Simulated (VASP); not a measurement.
# Zr4CoS8 in VASP: notebook

The runs below take Zr4CoS8 through single point, with PBE.

Program: VASP 6.6.1. These are calculated values, not measurements. Logs are shortened: lines on timing, memory, paths and dates and some standing lists are left out, and cuts for length are marked.

## 1. The slab as given

The cell holds a slab with vacuum, 13 atoms: a = 7.360 Å, b = 7.360 Å, c = 14.900 Å, α = 90.00°, β = 90.00°, γ = 120.00°.

The cell was built by a generator and needn't be a form met in nature.

## 2. Single point, PBE, collinear spin, typed start

INCAR

```
PREC = Accurate
ENCUT = 520
EDIFF = 1E-7
ISMEAR = -1
SIGMA = 0.05
LREAL = False
LASPH = True
NELM = 150
ALGO = Fast
ISIF = 2
LWAVE = False
LCHARG = False
ISPIN = 2
MAGMOM = 0 0 -0.07 0 0 0 0 0 0 0 0 0 1.18
LORBIT = 11
LMAXMIX = 4
GGA = PE
NBANDS = 68
```

KPOINTS

```
Automatic mesh
0
Gamma
  2 2 1
```

POSCAR

```
Zr4CoS8
1.0
    7.3600000000      0.0000000000      0.0000000000
   -3.6800000000      6.3739470000      0.0000000000
    0.0000000000      0.0000000000     14.9000000000
Zr S Co
4 8 1
Direct
    0.0129945879      0.0095535780      0.1554469128
   -0.0009190983      0.5028653360      0.1622017450
    0.5048397031      0.0007285909      0.1748886577
    0.5045347584      0.5098434298      0.1747446980
    0.3172956674      0.1620016608      0.2682658389
    0.1817946902      0.3470714457      0.0683883221
    0.3395662384      0.6729202486      0.2715507383
    0.1818818867      0.8411306213      0.0683853020
    0.8435165033      0.1981789306      0.2706769799
    0.6644982059      0.3354146183      0.0744471812
    0.8436430867      0.6519114451      0.2705591275
    0.6585981707      0.8326145479      0.0724251007
    0.8577650840     -0.0678086906      0.3129859060
```

Potentials or basis: VASP PAW PBE potentials, release 64 (Zr_sv, S, Co).

Run with:

```console
$ cat potpaw_PBE.64/Zr_sv/POTCAR potpaw_PBE.64/S/POTCAR potpaw_PBE.64/Co/POTCAR > POTCAR
$ mpirun -np 1 vasp_std > vasp.out
```

OUTCAR:

```text
PREC = Accurate
   ENCUT = 520
   EDIFF = 1E-7
   ISMEAR = -1
   LREAL = False
   LASPH = True
   NELM = 150
   ISIF = 2
   ISPIN = 2
   LORBIT = 11
   GGA = PE

 ion  position               nearest neighbor table
   1  0.013  0.010  0.155-   8 2.51   6 2.51  13 2.55   5 2.57  12 2.58  11 2.85   9 2.86   4 3.66
                             3 3.66   2 3.68   2 3.68   3 3.72   4 3.72
   2  0.999  0.503  0.162-  10 2.50  11 2.52   9 2.53   8 2.57   6 2.57   7 2.71   4 3.67   3 3.67
                             1 3.68   1 3.68   3 3.70   4 3.70
   3  0.505  0.001  0.175-   7 2.54  12 2.56   9 2.60   8 2.60  10 2.61   5 2.62   4 3.61   1 3.66
                             2 3.67   2 3.70   1 3.72   4 3.75
   4  0.505  0.510  0.175-   7 2.54  12 2.56   6 2.60  11 2.60  10 2.60   5 2.62   3 3.61   1 3.66
                             2 3.67   2 3.70   1 3.72   3 3.75
   5  0.317  0.162  0.268-   1 2.57   4 2.62   3 2.62
   6  0.182  0.347  0.068-   1 2.51   2 2.57   4 2.60
   7  0.340  0.673  0.272-   3 2.54   4 2.54   2 2.71
   8  0.182  0.841  0.068-   1 2.51   2 2.57   3 2.60
   9  0.844  0.198  0.271-  13 2.11   2 2.53   3 2.60   1 2.86
  10  0.664  0.335  0.074-   2 2.50   4 2.60   3 2.61
  11  0.844  0.652  0.271-  13 2.11   2 2.52   4 2.60   1 2.85
  12  0.659  0.833  0.072-   3 2.56   4 2.56   1 2.58
  13  0.858  0.932  0.313-   9 2.11  11 2.11   1 2.55

  LATTYP: Found a hexagonal cell.
 ALAT       =     7.3600000000
 C/A-ratio  =     2.0244565217

  Lattice vectors:

 A1 = (   7.3600000000,   0.0000000000,   0.0000000000)
 A2 = (  -3.6800000000,   6.3739470000,   0.0000000000)
 A3 = (   0.0000000000,   0.0000000000,  14.9000000000)

Analysis of symmetry for initial positions (statically):
=====================================================================
 Subroutine PRICEL returns:
 Original cell was already a primitive cell.

 Routine SETGRP: Setting up the symmetry group for a
 hexagonal supercell.

 Subroutine GETGRP returns: Found  1 space group operations
 (whereof  1 operations were pure point group operations)
 out of a pool of 24 trial point group operations.

The static configuration has the point symmetry C_1 .

Analysis of symmetry for dynamics (positions and initial velocities):
=====================================================================
 Subroutine PRICEL returns:
 Original cell was already a primitive cell.

 Routine SETGRP: Setting up the symmetry group for a
 hexagonal supercell.

 Subroutine GETGRP returns: Found  1 space group operations
 (whereof  1 operations were pure point group operations)
 out of a pool of 24 trial point group operations.

The dynamic configuration has the point symmetry C_1 .

Analysis of structural, dynamic, and magnetic symmetry:
=====================================================================
 Subroutine PRICEL returns:
 Original cell was already a primitive cell.

 Routine SETGRP: Setting up the symmetry group for a
 hexagonal supercell.

 Subroutine GETGRP returns: Found  1 space group operations
 (whereof  1 operations were pure point group operations)
 out of a pool of 24 trial point group operations.

The overall configuration has the point symmetry C_1 .

 Subroutine INISYM returns: Found  1 space group operations
 (whereof  1 operations are pure point group operations),
 and found     1 'primitive' translations

----------------------------------------------------------------------------------------

                                     Primitive cell

  volume of cell :     698.9925

  direct lattice vectors                    reciprocal lattice vectors
     7.360000000  0.000000000  0.000000000     0.135869565  0.078444330  0.000000000
    -3.680000000  6.373947000  0.000000000     0.000000000  0.156888659  0.000000000
     0.000000000  0.000000000 14.900000000     0.000000000  0.000000000  0.067114094

  length of vectors
     7.360000000  7.360000024 14.900000000     0.156888660  0.156888659  0.067114094

  position of ions in fractional coordinates (direct lattice)
     0.012994588  0.009553578  0.155446913
     0.999080902  0.502865336  0.162201745
     0.504839703  0.000728591  0.174888658
     0.504534758  0.509843430  0.174744698
     0.317295667  0.162001661  0.268265839
     0.181794690  0.347071446  0.068388322
[... 77 lines left out ...]
   NSW    =      0    number of steps for IOM
   IBRION =     -1    ionic relax: 0-MD 1-quasi-New 2-CG
   NFREE  =      0    steps in history (QN), initial steepest desc. (CG)
   ISIF   =      2    stress and relaxation
   ISYM   =      2    0-nonsym 1-usesym 2-fastsym
   POTIM  = 0.5000    time-step for ionic-motion
   TEBEG  =    0.0;   TEEND  =   0.0 temperature during run
   PSTRESS=    0.0 pullay stress
   NELECT =     105.0000    total number of electrons
   NUPDOWN=      -1.0000    fix difference up-down
   EMIN   =  10.00;   EMAX   =-10.00  energy-range for DOS
   EFERMI =   0.00;   METHOD = LEGACY
   ISMEAR =    -1;   SIGMA  =   0.05  broadening in eV -4-tet -1-fermi 0-gaus
   EFERMI_NEDOS =   21; number of points for ismear=-14 and -15
   IALGO  =     68    algorithm
   IMIX   =      4    mixing-type and parameters
     AMIX     =   0.40;   BMIX     =  1.00
     AMIX_MAG =   1.60;   BMIX_MAG =  1.00
  volume/ion in A,a.u.               =      53.77       362.85
  Fermi-wavevector in a.u.,A,eV,Ry     =   0.870256  1.644546 10.304314  0.757346
  Thomas-Fermi vector in A             =   1.989195
   LORBIT       =     11    0 simple, 1 ext, 2 COOP (PROOUT), +10 PAW based schemes
   GGA     = PE    functional components
   LHFCALC =     F    Hartree Fock is set to
   AEXX    =    0.0000 exact exchange contribution
   IVDW    =     0    specifies the selected vdW correction
   LEPSILON=     F    determine dielectric tensor
   LRPA    =     F    only Hartree local field effects (RPA)
 spin polarized calculation
 RMM-DIIS sequential band-by-band and
  energy-cutoff  :      520.00
  volume of cell :      698.99
 maximum number of plane-waves:     18877
 NGX is ok and might be reduce to    56
   NGX = 27   NGY = 27   NGZ = 55

 number of electron     104.9999996 magnetization       1.1125251

 Free energy of the ion-electron system (eV)
  ---------------------------------------------------
  ext. energy  EPLUGINS =         0.00000000
  ---------------------------------------------------
  free energy    TOTEN  =       -90.76797513 eV

  energy without entropy =      -90.73537830  energy(sigma->0) =      -90.75167671

 E-fermi :  -0.5209     XC(G=0):  -4.6028

 val. band max:       -0.7446272824   @ k =   0.0000   0.0000   0.0000
 cond. band min:      -0.5170246422   @ k =   0.0000   0.0000   0.0000
 fundamental gap:      0.2276026402
 Fermi energy:        -0.5209459802

 spin component 1

 k-point     1 :       0.0000    0.0000    0.0000
  band No.  band energies     occupation
      1     -50.4691      1.00000
      2     -50.4592      1.00000
      3     -50.3266      1.00000
      4     -50.1499      1.00000
      5     -28.6231      1.00000
      6     -28.5757      1.00000
[... 257 lines left out ...]
     63       1.5005      0.00000
     64       1.9395      0.00000
 Fermi energy:        -0.5209459802

 spin component 2

 k-point     1 :       0.0000    0.0000    0.0000
  band No.  band energies     occupation
      1     -50.5009      1.00000
      2     -50.4910      1.00000
      3     -50.3807      1.00000
      4     -50.2123      1.00000
      5     -28.6532      1.00000
      6     -28.6170      1.00000
[... 257 lines left out ...]
     63       1.4575      0.00000
     64       1.8720      0.00000
 [bands above 64 left out]

------------------------ aborting loop because EDIFF is reached ----------------------------------------

  FORCE on cell =-STRESS in cart. coord.  units (eV):
  Direction    XX          YY          ZZ          XY          YZ          ZX
  --------------------------------------------------------------------------------------
  -------------------------------------------------------------------------------------
  Total        0.3725615      2.4871777     -0.0374624     -1.8266566     -0.0048342     -0.0155285
  in kB        0.8539570      5.7009190     -0.0858685     -4.1869228     -0.0110806     -0.0355932
  external PRESSURE =       2.1563358 kB  Pullay stress =       0.0000000 kB

 VOLUME and BASIS-vectors are now :
 -----------------------------------------------------------------------------
  energy-cutoff  :      520.00
  volume of cell :      698.99
      direct lattice vectors                 reciprocal lattice vectors
     7.360000000  0.000000000  0.000000000     0.135869565  0.078444330  0.000000000
    -3.680000000  6.373947000  0.000000000     0.000000000  0.156888659  0.000000000
     0.000000000  0.000000000 14.900000000     0.000000000  0.000000000  0.067114094

 POSITION                                       TOTAL-FORCE (eV/Angst)
 -----------------------------------------------------------------------------------
      0.06048      0.06089      2.31616        -0.025635     -0.008800      0.011279
      5.50269      3.20524      2.41681         0.018816      0.004231     -0.004783
      3.71294      0.00464      2.60584         0.004424     -0.005429      0.004583
      1.83715      3.24971      2.60370        -0.004721      0.016500      0.005057
      1.73913      1.03259      3.99716         0.010860      0.001274     -0.000683
      0.06079      2.21222      1.01899        -0.007417      0.004024     -0.003882
      0.02286      4.28916      4.04611        -0.009841     -0.007067      0.010651
     -1.75671      5.36132      1.01894         0.004004     -0.009348     -0.003479
      5.47898      1.26318      4.03309        -0.003650      0.024742     -0.010550
      3.65638      2.13792      1.10926        -0.002506     -0.002124     -0.011722
      3.81018      4.15525      4.03133         0.008607     -0.003962     -0.002906
      1.78326      5.30704      1.07913         0.014440      0.003414     -0.011502
      2.88269      5.94174      4.66349        -0.007381     -0.017454      0.017938
 -----------------------------------------------------------------------------------
    total drift:                               -0.000928     -0.000921      0.009598

  FREE ENERGIE OF THE ION-ELECTRON SYSTEM (eV)
  ---------------------------------------------------
  free  energy   TOTEN  =       -90.7679751283 eV

  energy  without entropy=      -90.7353782985  energy(sigma->0) =      -90.75167671

 total charge

# of ion       s       p       d       tot
------------------------------------------
    1        2.174   6.007   1.522   9.704
    2        2.169   6.015   1.487   9.671
    3        2.166   6.016   1.438   9.620
    4        2.166   6.016   1.437   9.620
    5        1.340   2.400   0.000   3.740
    6        1.343   2.419   0.000   3.761
    7        1.343   2.408   0.000   3.750
    8        1.343   2.419   0.000   3.761
    9        1.330   2.433   0.000   3.763
   10        1.343   2.415   0.000   3.758
   11        1.330   2.433   0.000   3.763
   12        1.342   2.418   0.000   3.760
   13        0.406   0.354   7.462   8.222
--------------------------------------------------
tot         19.794  43.753  13.346  76.893

 magnetization (x)

# of ion       s       p       d       tot
------------------------------------------
    1       -0.004  -0.000  -0.097  -0.102
    2       -0.002  -0.000  -0.082  -0.085
    3       -0.001   0.000  -0.048  -0.049
    4       -0.001   0.000  -0.048  -0.049
    5        0.003   0.021   0.000   0.024
    6       -0.000  -0.003   0.000  -0.003
    7        0.001   0.019   0.000   0.020
    8       -0.000  -0.003   0.000  -0.003
    9        0.001   0.025   0.000   0.025
   10        0.000   0.007   0.000   0.007
   11        0.001   0.025   0.000   0.025
   12       -0.000  -0.002   0.000  -0.002
   13        0.028   0.008   1.319   1.356
--------------------------------------------------
tot          0.024   0.097   1.045   1.166
```

Wall time 21 min (1 thread of Intel Xeon 6975P-C (Granite Rapids), shared host); peak memory 1.1 GiB.

Results:

```yaml
Free_energy: -90.7680 eV
Largest_force: 0.029 eV/Å
Band_gap_on_the_k_mesh: none (metal or under the smearing width)
Net_moment: 1.11 μB per cell
Site_moments: Zr -0.10, -0.09, -0.05; S +0.02, -0.00, +0.03, +0.01; Co +1.36 μB
Valence_electrons_inside_the_program's_atomic_spheres: Zr 9.70, 9.67, 9.62; S 3.74, 3.76, 3.75; Co 8.22
```

Forces on the atoms (eV/Å):
```
Zr  -0.026 -0.009  0.011
Zr   0.019  0.004 -0.005
Zr   0.004 -0.005  0.005
Zr  -0.005  0.017  0.005
S    0.011  0.001 -0.001
S   -0.007  0.004 -0.004
S   -0.010 -0.007  0.011
S    0.004 -0.009 -0.003
S   -0.004  0.025 -0.011
S   -0.003 -0.002 -0.012
S    0.009 -0.004 -0.003
S    0.014  0.003 -0.012
Co  -0.007 -0.017  0.018
```

Caveat: the k mesh is coarse (spacing up to 0.49 Å⁻¹), so the values aren't converged.

[end of part 1 of 2]
